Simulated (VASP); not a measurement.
# SiF4 on Si(100), buckled dimers, part 3 of 10

Wanted: the adsorption energy and geometry of SiF4 on Si(100), buckled dimers. The molecule starts over a lower dimer atom site, upright.

VASP 6.6.1, plane waves and PAW; the level of theory is named at each step.

So far. Step 2 (Relaxing the slab): The run ended after 21 ionic steps, 1.105 eV below its first step, once the forces on the free atoms met EDIFFG = -0.03.

### 3. Potential and states of the slab (continued)

Level of this step: PBE with D3(BJ); plane waves and PAW (Si, H) (VASP).

ELF in the cb plane at fractional x = 0.000, with atoms of Si and H within 0.2 Å of it. It is the smooth field of the valence electrons, not physical close to the nuclei.

Values, 11 rows by 16 columns, each cell a mean:
```
0.00 0.00 0.00 0.00 0.00 0.02 0.32 0.82 0.58 0.48 0.15 0.04 0.34 0.80 0.56 0.45
0.00 0.00 0.00 0.00 0.00 0.06 0.58 0.99 0.80 0.25 0.05 0.21 0.50 0.89 0.70 0.19
0.00 0.00 0.00 0.00 0.00 0.00 0.11 0.43 0.25 0.03 0.03 0.38 0.34 0.51 0.42 0.04
0.00 0.00 0.00 0.00 0.00 0.04 0.48 0.95 0.73 0.18 0.04 0.26 0.47 0.84 0.64 0.14
0.00 0.00 0.00 0.00 0.00 0.04 0.44 0.92 0.70 0.45 0.13 0.06 0.39 0.86 0.65 0.40
0.00 0.00 0.00 0.00 0.00 0.01 0.12 0.57 0.31 0.51 0.18 0.03 0.29 0.57 0.28 0.53
0.00 0.00 0.00 0.00 0.00 0.05 0.56 0.98 0.79 0.39 0.09 0.15 0.59 0.86 0.46 0.36
0.00 0.00 0.00 0.00 0.00 0.02 0.32 0.78 0.55 0.10 0.05 0.41 0.40 0.74 0.28 0.08
0.00 0.00 0.00 0.00 0.00 0.01 0.20 0.60 0.39 0.06 0.05 0.45 0.31 0.65 0.22 0.05
0.00 0.00 0.00 0.00 0.00 0.06 0.60 0.99 0.82 0.33 0.07 0.21 0.61 0.88 0.47 0.28
0.00 0.00 0.00 0.00 0.00 0.01 0.18 0.65 0.40 0.50 0.17 0.04 0.35 0.60 0.29 0.52
```
Columns run along c (16.0 Å, from fractional 0.00 to 0.59 of the cell), rows up along b (7.7 Å). Atoms in or near the plane, at fractional coordinates: Si at (0.31, 0.00), Si at (0.31, 0.50), Si at (0.46, 0.25), Si at (0.46, 0.75), Si at (0.51, 0.01), Si at (0.51, 0.49), H at (0.27, 0.14), H at (0.27, 0.86), H at (0.27, 0.64), H at (0.27, 0.36).

Electrostatic potential energy in the cb plane at fractional x = 0.000, with atoms of Si and H within 0.2 Å of it. With pseudopotentials it is smooth inside the atoms' cores, unlike the true potential.

Ten even steps from '0' (-76 eV) to '9' (3 eV), each cell a mean:
```
99999999999999999999972005899999999973015899
99999999999999999999886457999999999987668999
99999999999999999999778889999999988788889999
99999999999999999999779999999999973258999999
99999999999999999999999999999999840016999999
99999999999999999999999999999999840016999999
99999999999999999999779999999999973258999999
99999999999999999999768889999999988888889999
99999999999999999999886457999999999987568999
99999999999999999999971005899999999973015899
99999999999999999999971004899999999971003899
99999999999999999999984126899999999973015899
99999999999999999999778778999999998887668999
99999999999999999999778999999999875688889999
99999999999999999999889999999999720168999999
99999999999999999999999999999998600048999999
99999999999999999999889999999999720168999999
99999999999999999999778999999999875688889999
99999999999999999999777778999999998887568999
99999999999999999999984126899999999973015899
99999999999999999999971004899999999971003899
```
Columns run along c (16.0 Å, from fractional 0.00 to 0.59 of the cell; values clipped at the 3rd and 97th percentile), rows up along b (7.7 Å). Atoms in or near the plane, at fractional coordinates: Si at (0.31, 0.00), Si at (0.31, 0.50), Si at (0.46, 0.25), Si at (0.46, 0.75), Si at (0.51, 0.01), Si at (0.51, 0.49), H at (0.27, 0.14), H at (0.27, 0.86), H at (0.27, 0.64), H at (0.27, 0.36).

Valence density in the cb plane at fractional x = 0.000, with atoms of Si and H within 0.2 Å of it. It is the smooth field of the valence electrons, not physical close to the nuclei.

Ten steps, logarithmic in the rise over the least value, from '0' (-0.1 e/Å³) to '9' (1.5 e/Å³), each cell a mean:
```
44444444444444444456787567765444455677667655
44444444444444444456898776655444556778776654
44444444444444444457998766554455567788766544
44444444444444444456887655544455677777765444
44444444444444444445666554444456775467655444
44444444444444444445666554444456775467655444
44444444444444444456887655544455677777765444
44444444444444444457998766554455567788766544
44444444444444444456898776655444556778776654
44444444444444444456787557765444455677667655
44444444444444444445677257765444455676357765
44444444444444444456788767655444556777667665
44444444444444444457998766655455567777777655
44444444444444444457998765554556677787766554
44444444444444444456776554444556765777655544
44444444444444444445666554444556760577655544
44444444444444444456776555444556766777655544
44444444444444444457998765554555677787766554
44444444444444444457998766655455567777777655
44444444444444444456788767655444556777667665
44444444444444444445676157765444455676257765
```
Columns run along c (16.0 Å, from fractional 0.00 to 0.59 of the cell), rows up along b (7.7 Å). Atoms in or near the plane, at fractional coordinates: Si at (0.31, 0.00), Si at (0.31, 0.50), Si at (0.46, 0.25), Si at (0.46, 0.75), Si at (0.51, 0.01), Si at (0.51, 0.49), H at (0.27, 0.14), H at (0.27, 0.86), H at (0.27, 0.64), H at (0.27, 0.36).

The map of layer states is cut here 0.5 eV above the Fermi level, so it leaves out the states above that.

The vacuum level lies 5.14 eV above the highest filled level at the upper face; the two faces differ by 0.08 eV, the step that the slab's dipole of 0.026 e·Å makes.

VASP counts the dipole in electrons times Å, so a positive number points the physical dipole along −c.

The program found no field-free point at its default tolerance, but its printed level agrees with the flat part of the planar average.

### 4. The free molecule

This step: PBE with D3(BJ); plane waves and PAW (Si, F) (VASP 6.6.1).

System of this step: SiF4. The cell holds 5 atoms: 1 Si and 4 F. Cell: a = 14.000 Å, b = 14.500 Å, c = 15.000 Å, α = 90.0°, β = 90.0°, γ = 90.0°. Vacuum lies along a, b and c.

The adsorption energy needs the molecule on its own, relaxed in a large box with the same cutoff and functional.

INCAR reads:

```
SYSTEM = SiF4
PREC = Normal
ENCUT = 400
EDIFF = 1E-05
NELM = 120
ISMEAR = 0
SIGMA = 0.01
LREAL = Auto
ALGO = Fast
GGA = PE
IVDW = 12
NBANDS = 22
LORBIT = 11
LWAVE = .FALSE.
LCHARG = .FALSE.
NCORE = 8
LASPH = .TRUE.
IBRION = 2
NSW = 40
ISIF = 2
EDIFFG = -0.03
POTIM = 0.4
MAXMIX = 40
ISYM = 0
```

POSCAR reads:

```
SiF4
1.0
   14.0000000000      0.0000000000      0.0000000000
    0.0000000000     14.5000000000      0.0000000000
    0.0000000000      0.0000000000     15.0000000000
Si F
1 4
Direct
    0.5137784700      0.5133033500      0.5351339100
    0.5137784700      0.5133033500      0.4297321600
    0.5890654400      0.5859942200      0.5702678400
    0.4109345600      0.5399100600      0.5702678400
    0.5413354100      0.4140057800      0.5702678400
```

KPOINTS reads:

```
Automatic mesh
0
Gamma
1 1 1
0 0 0
```

Potentials, in the order of the species: Si and F (PBE family, release 64).

On the command line:

```console
> mpirun -np 8 vasp_gam
```

Log:

```text
[banner, memory and clock lines left out]
running    8 mpi-ranks, on    1 nodes
 distrk:  each k-point on    8 cores,    1 groups
 distr:  one band on    8 cores,    1 groups

 POSCAR found type information on POSCAR SiF
 POSCAR found :  2 types and       5 ions
 [... a notice as in an earlier step ...]

|                                                                             |
|               ----> ADVICE to this user running VASP <----                  |
|                                                                             |
|     You have a (more or less) 'small supercell' and for smaller cells       |
|     it is recommended to use the reciprocal-space projection scheme!        |
|     The real-space optimization is not efficient for small cells and it     |
|     is also less accurate ...                                               |
|     Therefore, set LREAL=.FALSE. in the INCAR file.                         |
|                                                                             |

 LDA part: xc-table for (Slater+PW92), standard interpolation
 POSCAR, INCAR and KPOINTS ok, starting setup
 FFT: planning ... GRIDC
 FFT: planning ... GRID_SOFT
 FFT: planning ... GRID
 WAVECAR not read
 entering main loop
       N       E                     dE             d eps       ncg     rms          rms(c)
DAV:   1     0.378368586449E+03    0.37837E+03   -0.78936E+03    60   0.691E+02
DAV:   2     0.142008620103E+03   -0.23636E+03   -0.23160E+03    82   0.154E+02
DAV:   3    -0.143516331590E+01   -0.14344E+03   -0.13417E+03    64   0.112E+02
DAV:   4    -0.298195489885E+02   -0.28384E+02   -0.28327E+02    56   0.605E+01
DAV:   5    -0.303742667111E+02   -0.55472E+00   -0.55469E+00    50   0.879E+00    0.135E+01
RMM:   6    -0.281652898551E+02    0.22090E+01   -0.90730E+00    44   0.184E+01    0.677E+00
RMM:   7    -0.282175620922E+02   -0.52272E-01   -0.11669E+00    44   0.537E+00    0.283E+00
RMM:   8    -0.282279701490E+02   -0.10408E-01   -0.94208E-02    44   0.225E+00    0.608E-01
RMM:   9    -0.282341693521E+02   -0.61992E-02   -0.24314E-02    44   0.127E+00    0.246E-01
RMM:  10    -0.282378147264E+02   -0.36454E-02   -0.14872E-02    44   0.686E-01    0.172E-01
RMM:  11    -0.282377264816E+02    0.88245E-04   -0.20025E-03    44   0.281E-01    0.645E-02
RMM:  12    -0.282395945252E+02   -0.18680E-02   -0.59625E-03    44   0.523E-01    0.156E-01
RMM:  13    -0.282393824575E+02    0.21207E-03   -0.36957E-03    44   0.396E-01    0.254E-02
RMM:  14    -0.282397365024E+02   -0.35404E-03   -0.64936E-04    44   0.148E-01    0.534E-02
RMM:  15    -0.282398099156E+02   -0.73413E-04   -0.63570E-05    40   0.535E-02    0.332E-02
RMM:  16    -0.282401823520E+02   -0.37244E-03   -0.86527E-04    44   0.182E-01    0.474E-02
RMM:  17    -0.282401840837E+02   -0.17317E-05   -0.51508E-05    40   0.483E-02
   1 F= -.28304262E+02 E0= -.28304262E+02  d E =-.283043E+02
 curvature:   0.00 expect dE= 0.000E+00 dE for cont linesearch  0.000E+00
 trial: gam= 0.00000 g(F)=  0.288E-03 g(S)=  0.000E+00 ort = 0.000E+00 (trialstep = 0.100E+01)
 search vector abs. value=  0.288E-03
 bond charge predicted
       N       E                     dE             d eps       ncg     rms          rms(c)
DAV:   1    -0.282402164239E+02   -0.34072E-04   -0.83404E-02    50   0.241E+00    0.153E-01
RMM:   2    -0.282420940389E+02   -0.18776E-02   -0.97356E-03    44   0.673E-01    0.332E-01
RMM:   3    -0.282401424481E+02    0.19516E-02   -0.94977E-03    44   0.671E-01    0.657E-02
RMM:   4    -0.282402060289E+02   -0.63581E-04   -0.55969E-04    44   0.154E-01    0.319E-02
RMM:   5    -0.282403177614E+02   -0.11173E-03   -0.41361E-04    44   0.109E-01    0.214E-02
RMM:   6    -0.282403808480E+02   -0.63087E-04   -0.60357E-05    37   0.453E-02    0.277E-02
RMM:   7    -0.282403786768E+02    0.21712E-05   -0.96694E-06    28   0.213E-02
   2 F= -.28304431E+02 E0= -.28304431E+02  d E =-.168135E-03
 trial-energy change:   -0.000168  1 .order   -0.000073   -0.000288    0.000142
 step:   0.8441(harm=  0.6689)  dis= 0.00066  next Energy=   -28.304441 (dE=-0.179E-03)
 bond charge predicted
       N       E                     dE             d eps       ncg     rms          rms(c)
DAV:   1    -0.282403901418E+02   -0.92938E-05   -0.21583E-03    44   0.383E-01    0.253E-02
RMM:   2    -0.282404028400E+02   -0.12698E-04   -0.86930E-05    41   0.653E-02    0.101E-02
RMM:   3    -0.282404024757E+02    0.36422E-06   -0.69024E-06    28   0.203E-02
   3 F= -.28304459E+02 E0= -.28304459E+02  d E =-.196065E-03
 curvature:  -0.24 expect dE=-0.880E-05 dE for cont linesearch -0.431E-05
 trial: gam= 0.00000 g(F)=  0.365E-04 g(S)=  0.000E+00 ort =-0.718E-04 (trialstep = 0.969E+00)
 search vector abs. value=  0.365E-04
 reached required accuracy - stopping structural energy minimisation
```

Wall time 14 s (8 MPI ranks of AMD EPYC 7R43, shared host); peak memory 1.7 GiB.

OUTCAR, selected parts (step 4):

```text
 Found      1 irreducible k-points:

   k-points           NKPTS =      1   k-points in BZ     NKDIM =      1   number of bands    NBANDS=     22

   dimension x,y,z NGX =    70 NGY =   72 NGZ =   80
   dimension x,y,z NGXF=   140 NGYF=  144 NGZF=  160

   ENCUT  =  400.0 eV  29.40 Ry    5.42 a.u.  22.83 23.65 24.46*2*pi/ulx,y,z

   NELECT =      32.0000    total number of electrons

 Edisp (eV)   -0.06405

 E-fermi : -10.4439

 k-point     1 :       0.0000    0.0000    0.0000
  band No.  band energies     occupation
    ...
     12     -11.4930      2.00000
     13     -11.4918      2.00000
     14     -10.5500      2.00000
     15     -10.5481      2.00000
     16     -10.5475      2.00000
     17      -1.3302      0.00000
     18       0.1461      0.00000
     19       0.3641      0.00000
     20       0.3791      0.00000
     21       0.4044      0.00000
    ...

 Edisp (eV)   -0.06406

  Total      -4.58561    -4.61898    -4.74157     0.00927     0.00683     0.00373
  in kB      -2.41280    -2.43035    -2.49485     0.00488     0.00359     0.00196
  external pressure =       -2.45 kB  Pullay stress =        0.00 kB

  energy-cutoff  :      400.00
  volume of cell :     3045.00
      direct lattice vectors                 reciprocal lattice vectors
    14.000000000  0.000000000  0.000000000     0.071428571  0.000000000  0.000000000
     0.000000000 14.500000000  0.000000000     0.000000000  0.068965517  0.000000000
     0.000000000  0.000000000 15.000000000     0.000000000  0.000000000  0.066666667

 POSITION                                       TOTAL-FORCE (eV/Angst)
 -----------------------------------------------------------------------------------
      7.19286      7.44296      8.02716        -0.004923     -0.009054     -0.015876
      7.19293      7.44292      6.44430         0.001002      0.000676      0.017093
      8.24758      8.49754      8.55453        -0.005292     -0.006510      0.002507
      5.75189      7.82921      8.55450         0.007306      0.002801     -0.001534
      7.57923      6.00187      8.55454         0.001907      0.012086     -0.002190
 -----------------------------------------------------------------------------------
    total drift:                                0.012017      0.020507      0.027772

  FREE ENERGIE OF THE ION-ELECTRON SYSTEM (eV)
  ---------------------------------------------------
  free  energy   TOTEN  =       -28.3044585425 eV

  energy  without entropy=      -28.3044585425  energy(sigma->0) =      -28.30445854

 total charge
# of ion       s       p       d       tot
------------------------------------------
    1        0.637   0.965   0.000   1.602
    2        1.781   4.416   0.000   6.197
    3        1.781   4.416   0.000   6.197
    4        1.781   4.416   0.000   6.197
    5        1.781   4.416   0.000   6.197
--------------------------------------------------
tot          7.761  18.628   0.000  26.389

[... 1 part as in an earlier step ...]

[... 3 further parts left out ...]
```

CONTCAR:

```
SiF4
   1.00000000000000
    14.0000000000000000    0.0000000000000000    0.0000000000000000
     0.0000000000000000   14.5000000000000000    0.0000000000000000
     0.0000000000000000    0.0000000000000000   15.0000000000000000
  Si              F
     1     4
Direct
     0.5137754549570861    0.5133073543233575    0.5351441126889834
     0.5137810714069084    0.5133045926869024    0.4296199130490641
     0.5891125353084087    0.5860374598755129    0.5703023177450367
     0.4108496037235003    0.5399453586223311    0.5703003211934873
     0.5413736846040951    0.4139219944918950    0.5703029253234270
```

No atom moved by 0.005 Å in the relaxation.

Numbers from this step:

* electronic cycles: 27
* electrons: 32
* free energy (TOTEN): -28.30 eV
* gap between the highest filled and lowest empty level: 9.217 eV

The run ended after 3 ionic steps, 0.000 eV below its first step, once the forces on the free atoms met EDIFFG = -0.03.

Energy at zero smearing: -28.30446 eV.

(Continued in part 4 of 10.)

[Lines on the potential files, build, host, timing and source positions are cut from VASP's logs without a mark.]

[Logs are printed without paths, hosts, clocks, repeated set-up lines and the standing remarks that a program may print on its own settings, such as how far it seeks lower states.]

[Hosts, paths, dates, database ids (printed as entryN), source tags and the programs' standing remarks are cut or masked in the printed files.]

[Runs that stopped without an error message from VASP are left out.]

[In band tables of VASP the shares of atoms and orbitals are scaled to a sum of 1 inside the atoms' spheres.]
